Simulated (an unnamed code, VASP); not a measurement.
## Ta2Ti (Ta-Ti-Ta stack, (111) layers): VASP beside the unnamed code

One calculation is typed for both programs; each brings its own data sets. How far apart do they land? The cell is taken from a series of runs on this material, whose earlier steps may have relaxed, scaled, displaced or heated it; both programs get it as it stands.

Program: the unnamed code. Level of theory: plane waves, with VASP 6.6.1 beside it; PBE. Results are calculated unless marked as measured.

## 1. Set-up

The cell holds 3 atoms: 2 Ta and 1 Ti. Cell: a = 2.923 Å, b = 2.923 Å, c = 15.773 Å, α = 90.0°, β = 90.0°, γ = 120.0°. It derives from Ta2Ti. Vacuum lies along c.

## 2. VASP: single point, PBE

With cell and atoms fixed, the geometry can't cause a difference; cores, projectors, grids and the points listed under the comparison can.

Lines of VASP's logs that name or quote its potential files are left out.

INCAR

```
SYSTEM = Ta2Ti
PREC = Accurate
ENCUT = 400
EDIFF = 1E-06
NELM = 120
ISMEAR = 0
SIGMA = 0.1
LREAL = .FALSE.
ALGO = Normal
GGA = PE
NBANDS = 23
LASPH = .TRUE.
LORBIT = 11
LWAVE = .FALSE.
LCHARG = .FALSE.
ISIF = 2
LDIPOL = .TRUE.
IDIPOL = 3
DIPOL = 0.5 0.5 0.5
LVHAR = .TRUE.
GGA_COMPAT = .FALSE.
NELMDL = -8
```

POSCAR

```
Ta2Ti
1.0
    2.9226500000      0.0000000000      0.0000000000
   -1.4613300000      2.5310900000      0.0000000000
    0.0000000000      0.0000000000     15.7726700000
Ta Ti
2 1
Direct
    0.9999999967      0.0000000033      0.3487043500
    0.6666666633      0.3333333367      0.6512956500
    0.3333333300      0.6666666700      0.5000000000
```

KPOINTS

```
Automatic mesh
0
Gamma
9 9 1
0 0 0
```

Potentials, in the order of the species: Ta_pv and Ti_sv (PBE family, release 64).

Started as:

```sh
> mpirun -np 1 vasp_std
```

Numbers of over 12 decimals in the logs are rounded to 6 here.

Log:

```text
[banner, memory and clock lines left out]
running    1 mpi-ranks, on    1 nodes
 distrk:  each k-point on    1 cores,    1 groups
 distr:  one band on    1 cores,    1 groups

 POSCAR found type information on POSCAR TaTi
 POSCAR found :  2 types and       3 ions
 LDA part: xc-table for (Slater+PW92), standard interpolation
 POSCAR, INCAR and KPOINTS ok, starting setup
 FFT: planning ... GRIDC
 FFT: planning ... GRID_SOFT
 FFT: planning ... GRID
 WAVECAR not read
 entering main loop
       N       E                     dE             d eps       ncg     rms          rms(c)
DAV:   1     0.285738937156E+03    0.28574E+03   -0.17406E+04   640   0.119E+03
DAV:   2    -0.828482301806E+01   -0.29402E+03   -0.28649E+03   629   0.378E+02
DAV:   3    -0.297695326151E+02   -0.21485E+02   -0.20774E+02  1065   0.838E+01
DAV:   4    -0.315094910328E+02   -0.17400E+01   -0.17311E+01   743   0.178E+01
DAV:   5    -0.316561731209E+02   -0.14668E+00   -0.14656E+00   843   0.401E+00
DAV:   6    -0.316583339677E+02   -0.21608E-02   -0.21595E-02   699   0.607E-01
DAV:   7    -0.316584025423E+02   -0.68575E-04   -0.68573E-04   866   0.940E-02
DAV:   8    -0.316584036893E+02   -0.11469E-05   -0.11470E-05   729   0.111E-02    0.175E+01
DAV:   9    -0.291621941841E+02    0.24962E+01   -0.81913E+00   620   0.210E+01    0.755E+00
DAV:  10    -0.308635293826E+02   -0.17013E+01   -0.91616E+00   875   0.182E+01    0.125E+01
DAV:  11    -0.288553611396E+02    0.20082E+01   -0.90842E+00   803   0.186E+01    0.221E+00
DAV:  12    -0.288715519370E+02   -0.16191E-01   -0.41514E-01   696   0.341E+00    0.652E-01
DAV:  13    -0.288648274438E+02    0.67245E-02   -0.68965E-02   720   0.141E+00    0.584E-01
DAV:  14    -0.288634324773E+02    0.13950E-02   -0.71704E-03   724   0.660E-01    0.305E-01
DAV:  15    -0.288621580880E+02    0.12744E-02   -0.28848E-03   802   0.414E-01    0.816E-02
DAV:  16    -0.288620544966E+02    0.10359E-03   -0.53335E-04   731   0.161E-01    0.384E-02
DAV:  17    -0.288621905390E+02   -0.13604E-03   -0.86474E-05   672   0.551E-02    0.305E-02
DAV:  18    -0.288625075430E+02   -0.31700E-03   -0.13431E-04   784   0.501E-02    0.125E-02
DAV:  19    -0.288625870657E+02   -0.79523E-04   -0.15368E-05   679   0.172E-02    0.615E-03
DAV:  20    -0.288625987193E+02   -0.11654E-04   -0.42172E-06   553   0.113E-02    0.277E-03
DAV:  21    -0.288626006022E+02   -0.18829E-05   -0.46103E-07   433   0.412E-03    0.161E-03
DAV:  22    -0.288626009947E+02   -0.39254E-06   -0.15316E-07   348   0.218E-03
   1 F= -.28862601E+02 E0= -.28845675E+02  d E =-.338510E-01
```

OUTCAR, selected parts (step 2):

```text
ion  position               nearest neighbor table
   1  1.000  0.000  0.349-   3 2.92   3 2.92   3 2.92
   2  0.667  0.333  0.651-   3 2.92   3 2.92   3 2.92
   3  0.333  0.667  0.500-   1 2.92   2 2.92   1 2.92   2 2.92   2 2.92   1 2.92

  LATTYP: Found a hexagonal cell.
 ALAT       =     2.9226500000
 C/A-ratio  =     5.3967016235

 Subroutine GETGRP returns: Found 12 space group operations
 (whereof  6 operations were pure point group operations)

The static configuration has the point symmetry C_3v.
 The point group associated with its full space group is D_3d.

 Found     12 irreducible k-points:

   k-points           NKPTS =     12   k-points in BZ     NKDIM =     12   number of bands    NBANDS=     23

   dimension x,y,z NGX =    20 NGY =   20 NGZ =  108
   dimension x,y,z NGXF=    40 NGYF=   40 NGZF=  216

   ENCUT  =  400.0 eV  29.40 Ry    5.42 a.u.   4.77  4.77 25.72*2*pi/ulx,y,z

   NELECT =      34.0000    total number of electrons

 k-points in reciprocal lattice and weights: Automatic mesh
   0.00000000  0.00000000  0.00000000       0.012
   0.11111111 -0.00000000  0.00000000       0.074
   0.22222222 -0.00000000  0.00000000       0.074
   0.33333333  0.00000000  0.00000000       0.074
   0.44444444 -0.00000000  0.00000000       0.074
   0.11111111  0.11111111  0.00000000       0.074
   0.22222222  0.11111111  0.00000000       0.148
   0.33333333  0.11111111  0.00000000       0.148
   0.44444444  0.11111111  0.00000000       0.074
   0.22222222  0.22222222  0.00000000       0.074
   0.33333333  0.22222222  0.00000000       0.148
   0.33333333  0.33333333  0.00000000       0.025

 dipolmoment           0.000000      0.000000      0.000000 electrons x Angstroem

 average (electrostatic) potential at core
       1 -42.0231       2 -42.0231       3 -80.2949

 E-fermi :   0.5256

 k-point     1 :       0.0000    0.0000    0.0000
  band No.  band energies     occupation
    ...
     11      -6.2144      2.00000
     12      -5.4792      2.00000
     13      -3.2311      2.00000
     14      -0.1004      2.00000
     15       0.3993      1.92609
     16       0.8843      0.00000
     17       1.1292      0.00000
     18       1.1366      0.00000
     19       1.1366      0.00000
     20       1.4182      0.00000
    ...

 k-point     2 :       0.1111   -0.0000    0.0000
  band No.  band energies     occupation
    ...
     12      -5.0083      2.00000
     13      -2.8820      2.00000
     14      -0.1179      2.00000
     15       0.2949      1.99890
     16       0.5370      0.87247
     17       0.7259      0.00463
     18       0.9135      0.00000
     19       1.2519      0.00000
     20       1.4093      0.00000
     21       1.4699      0.00000
    ...

 k-point     3 :       0.2222   -0.0000    0.0000
  band No.  band energies     occupation
    ...
     14      -0.6513      2.00000
     15      -0.1916      2.00000
     16      -0.0037      2.00000
     17       0.2725      1.99966
     18       0.3537      1.98499
     19       1.2195      0.00000
     20       1.8584      0.00000
     21       1.8631      0.00000
     22       2.2038      0.00000
     23       2.7014      0.00000

  Total       -2.6236170     -2.6236188     -1.0518006      0.0000052      0.0000000      0.0000000
  in kB      -36.0264448    -36.0264691    -14.4428986      0.0000712      0.0000000      0.0000000
  external PRESSURE =     -28.8319375 kB  Pullay stress =       0.0000000 kB

  energy-cutoff  :      400.00
  volume of cell :      116.68
      direct lattice vectors                 reciprocal lattice vectors
     2.922650000  0.000000000  0.000000000     0.342155236  0.197544027  0.000000000
    -1.461330000  2.531090000  0.000000000     0.000000000  0.395086702  0.000000000
     0.000000000  0.000000000 15.772670000     0.000000000  0.000000000  0.063400807

 POSITION                                       TOTAL-FORCE (eV/Angst)
 -----------------------------------------------------------------------------------
      2.92265      0.00000      5.50000        -0.000000      0.000000      0.194905
      1.46132      0.84370     10.27267         0.000000     -0.000000     -0.194905
     -0.00000      1.68739      7.88633         0.000000      0.000000     -0.000000
 -----------------------------------------------------------------------------------
    total drift:                                0.000035     -0.000020      0.000025

  FREE ENERGIE OF THE ION-ELECTRON SYSTEM (eV)
  ---------------------------------------------------
  free  energy   TOTEN  =       -28.8626009947 eV

  energy  without entropy=      -28.8287499575  energy(sigma->0) =      -28.84567548

 vacuum level on the upper side and lower side of the slab         5.506         5.505

 total charge
# of ion       s       p       d       tot
------------------------------------------
    1        0.396   6.095   2.329   8.820
    2        0.396   6.095   2.329   8.820
    3        2.241   6.154   1.841  10.236
--------------------------------------------------
tot          3.032  18.345   6.499  27.876

[... 3 further parts left out ...]
```

The run ends at a pressure of -2.88 GPa, with forces up to 0.19 eV/Å.

## 3. The unnamed code: single point, PBE

The unnamed code runs on its default PAW (the set named soft_2) files.

The same cell, functional, mesh and smearing now go to the unnamed code, which takes its cutoff from its data sets.

input.yaml

```yaml
crystal:
  lattice:
    - [2.92265, 0.0, 0.0]
    - [-1.46133, 2.53109, 0.0]
    - [0.0, 0.0, 15.77267]
  atoms:
    - { symbol: Ta, position: [0.0, 0.0, 0.34870435] }
    - { symbol: Ti, position: [0.33333333, 0.66666667, 0.5] }
    - { symbol: Ta, position: [0.66666667, 0.33333333, 0.65129565] }
  periodic: [true, true, false]
kpoints:
  mp_grid: { grid: [9, 9, 1] }
hamiltonian:
  xc: pbe
scf:
  occupations: { method: gaussian, width: 0.1 }
output:
  forces: true
  stress: true
  eigenvalues: true
```

Started as:

```sh
> dft run input.yaml --threads 4 --pin off --max-ram 16384MiB --backend cpu --events-out ev --progress --plain --runs-dir out
```

Log:

```text
Warning: crystal.periodic: the lattice vector that does not repeat stood 0.000° off the slab's normal, 15.773 Å along it as the deck builds it. The run solves the slab on a vector along the normal, 33.345 Å long, with every atom where it was (on the deck's vector they left 11.00 Å outside them, and the widest stretch free of ions among them is 2.39 Å). A fractional position that the run reports is one of the run's ce [...]
crystal.periodic: the lattice vector that does not repeat stood 0.000° off the slab's normal, 15.773 Å along it as the deck builds it. The run solves the slab on a vector along the normal, 33.345 Å long, with every atom where it was (on the deck's vector they left 11.00 Å outside them, and the widest stretch free of ions among them is 2.39 Å). A fractional position that the run reports is one of the run's cell, which [...]
Engine: dft, aarch64-unknown-linux-gnu
Pseudopotentials: kind: paw
Pseudopotential: Ta, paw, valence charge 13, recommended cutoff 420 eV (normal), Ta.paw
Pseudopotential: Ti, paw, valence charge 12, recommended cutoff 420 eV (normal), Ti.paw
Functional definition: PBE
  parameter kappa = 0.804
  parameter beta = 0.066725
  exchange = pbe_x(kappa = kappa, mu = beta*pi^2/3)
  correlation = pbe_c(beta = beta)
Crystal: 3 atoms, lattice volume = 246.672 Å³
Basis set: ecut = 420 eV, 4791 PW (Γ), exchange–correlation on 40×40×450 points (8 copies of the dense FFT grid, shifted against one another)
Bands: 23, of which v1, the nominal top of the filled ones, is band 19 counted from 1 (18 counted from 0)
Symmetry: 12 space group operations
Space group: P-3m1 (ITA 164), of the structure as read, at distance tolerance 6.3e-5 Å
k-points: 12 of 81
Non-local potential: Ta, projectors of the file, l = 0: 3, l = 1: 2, l = 2: 2, l = 3: 1
Non-local potential: Ti, projectors of the file, l = 0: 3, l = 1: 2, l = 2: 3, l = 3: 1
PAW form: soft (Blöchl's): semilocal exchange-correlation on the pseudo side does not see the compensation charge
PAW one-centre angular grid: Ta, 590 points (default); XC on 64 Gauss nodes
PAW one-centre angular grid: Ti, 590 points (default); XC on 64 Gauss nodes
Initial density: superposition of atomic densities (neutral atoms: chi_scale 0, normalization atom), corrected by the library's trained network
Initial wavefunctions: pseudopotential atomic-orbital guess
Functional: x = pbe(κ = 0.804, μ = 0.219515), c = pbe(β = 0.066725)
SCF iter   1: F=—  HF=-22361.564143 eV  |F-HF|=—  |Δ(HF+E_count)|=         —  Δρ=3.86e-3  dr2=1.71e-1  ethr=1.77e-3  ⟨swp⟩=10.9  Hψ=1889  notcnv=0
preconditioner: auto → LDOS  [metal: Δε(μ)=0.024 eV  Ē_g=2.882 eV  σ=0.100 eV  W_gap=0.13  n_scr=20 (ndim 8)  ℏωp=8.8 eV  f_vac=0.713  D(μ)=6.47/eV (n_scr^D=22)  β→1.0]
SCF iter   2: F=—  HF=-22361.562079 eV  |F-HF|=—  |Δ(HF+E_count)|=   2.06e-3  Δρ=1.24e-3  dr2=2.29e-3  ethr=4.50e-4  ⟨swp⟩=2.7  Hψ=479  notcnv=0  defer=1
SCF iter   3: F=—  HF=-22361.562616 eV  |F-HF|=—  |Δ(HF+E_count)|=   5.37e-4  Δρ=4.53e-4  dr2=2.18e-3  ethr=6.04e-6  ⟨swp⟩=4.2  Hψ=664  notcnv=0  defer=1
SCF iter   4: F=—  HF=-22361.562613 eV  |F-HF|=—  |Δ(HF+E_count)|=   2.93e-6  Δρ=1.29e-4  dr2=1.01e-4  ethr=5.75e-6  ⟨swp⟩=2.1  Hψ=353  notcnv=0  defer=1
SCF iter   5: F=—  HF=-22361.562610 eV  |F-HF|=—  |Δ(HF+E_count)|=   3.20e-6  Δρ=3.81e-5  dr2=7.02e-6  ethr=2.65e-7  ⟨swp⟩=3.7  Hψ=579  notcnv=0  defer=1
SCF iter   6: F=—  HF=-22361.562597 eV  |F-HF|=—  |Δ(HF+E_count)|=   1.29e-5  Δρ=1.31e-5  dr2=7.33e-7  ethr=1.85e-8  ⟨swp⟩=3.8  Hψ=541  notcnv=0  defer=1
SCF iter   7: F=—  HF=-22361.562597 eV  |F-HF|=—  |Δ(HF+E_count)|=   5.52e-7  Δρ=6.90e-6  dr2=2.69e-7  ethr=2.63e-10  ⟨swp⟩=14.4  Hψ=1917  notcnv=0
SCF iter   8: F=-22361.562597 eV  HF=-22361.562597 eV  |F-HF|=3.11e-8  |Δ(HF+E_count)|=   6.44e-8  Δρ=1.60e-6  dr2=6.63e-9  ethr=2.63e-10  ⟨swp⟩=6.2  Hψ=1111  notcnv=0
SCF 1 converged in 8 iterations: F = -22361.562597 eV  dr2 = 6.63e-9
  greatest PAW one-centre occupation: 0.999 electrons in one spin orbital (limit 2), on the Ta atom at site 2 (counted from 0), in its partial waves of l = 0
SCF converged after 8 iterations
Free energy (F): -22361.562597 eV
Harris-Foulkes:  -22361.562597 eV  (|F-HF|=3.11e-8)
Internal energy: -22361.528702 eV  (E = F + TS)
E sigma→0 (E₀):  -22361.545650 eV
Entropy (-TS):   -0.033895 eV (-11.298 meV/atom)
Fermi energy:    -4.978014 eV
--- Per-component energies (eV) ---
  E_band       = -1205.945577
  E_kinetic    = 997.715995
  E_local      = -107986.508769  (includes V_loc(G=0)·N_el)
  E_nonlocal   = 37.047590
  E_hartree    = 53332.685412
  E_xc         = -530.653552
  E_vxc        = -525.051095  (∫ρ·V_xc dr)
  E_paw        = -17839.460358  (= ΣΔE_a)
  E_vpaw       = -394.527049  (= ΣTr[D̂ρ^β])
  E_aug_tail   = 0.000416  (compensation charges beyond the density's cutoff)
  E_ewald      = 49627.644562
  E_smearing   = -0.033895  (= −TS)
  E_closure    = -0.000000  (closes the sum)
  Σ components = -22361.562597   (vs F -22361.562597, Δ=0.00e0)
--- Forces (eV/Å), atoms counted from 1 ---
  atom   1  Ta    -0.00000000    -0.00000000     0.18926496
  atom   2  Ti    -0.00000000     0.00000000     0.00000000
  atom   3  Ta     0.00000000     0.00000000    -0.18926496
  max |Σ_I F_I| component: 2.10e-30 eV/Å
--- 2D stress c σ (N/m, compression-positive) ---
       -5.428171       0.000000       0.000000
       -0.000000      -5.428171       0.000000
        0.000000       0.000000       0.000000
  P = ½ c Tr σ = -5.4282 N/m
--- Band table (eV; the first three rows and the last of 12) ---
  k-point 0: bands = [... 15 lower, -5.6032, -5.1021, -4.6185, -4.3811, -4.3679, -4.3679, -4.0801, -4.0801]
  k-point 1: bands = [... 15 lower, -5.6204, -5.2085, -4.9686, -4.7774, -4.5933, -4.2513, -4.0915, -4.0328]
  k-point 2: bands = [... 15 lower, -6.1563, -5.6949, -5.5078, -5.2329, -5.1511, -4.2810, -3.6419, -3.6355]
  k-point 11: bands = [... 15 lower, -6.0426, -6.0426, -5.5127, -5.1568, -5.1568, -5.1249, -5.0613, -2.8040]
```

Wall time 1.6 s (4 threads of Arm Neoverse V1, shared host); peak memory 0.57 GiB.

## 4. Differences

Known differences besides the potentials themselves: the unnamed code cuts the interaction across the vacuum, VASP repeats the sheet with a dipole correction (LDIPOL); the data sets hold 38 valence electrons in the unnamed code (on its default PAW (the set named soft_2) files) and 34 in VASP; the cutoff is 420 eV in the unnamed code and 400 eV in VASP. Total energies have different zeros and are not compared.

Forces (eV/Å; atoms numbered as in POSCAR):

| atom | unnamed code x, y, z | VASP x, y, z |
| --- | --- | --- |
| Ta1 | 0.000, 0.000, 0.189 | 0.000, 0.000, 0.195 |
| Ta2 | 0.000, 0.000, -0.189 | 0.000, 0.000, -0.195 |
| Ti3 | 0.000, 0.000, 0.000 | 0.000, 0.000, 0.000 |

The forces differ by 2.7 meV/Å r.m.s., which is 2.9 % of the r.m.s. force of 0.092 eV/Å (both taken over all components). Where the cell holds vacuum, a pressure given here is an average over it and none of the material.

## 5. What came out

- r.m.s. force difference (single point, PBE): 2.7 meV/Å

The r.m.s. force difference is 2.7 meV/Å (single point, PBE), within the 12 meV/Å picked in this series as the mark of a large difference. The data sets hold unlike numbers of valence electrons (38 in the unnamed code and 34 in VASP), so part of the differences may come from the potentials. How closely two codes agree says nothing of how well the functional describes the real material.

[Lines on the potential files, build, host, timing and source positions are cut from VASP's logs without a mark.]

[Logs are printed without paths, hosts, clocks, repeated set-up lines and the standing remarks that a program may print on its own settings, such as how far it seeks lower states.]

[Hosts, paths, dates, database ids (printed as entryN), source tags and the programs' standing remarks are cut or masked in the printed files.]

[VASP runs that did not converge can be left out without a line of their own.]
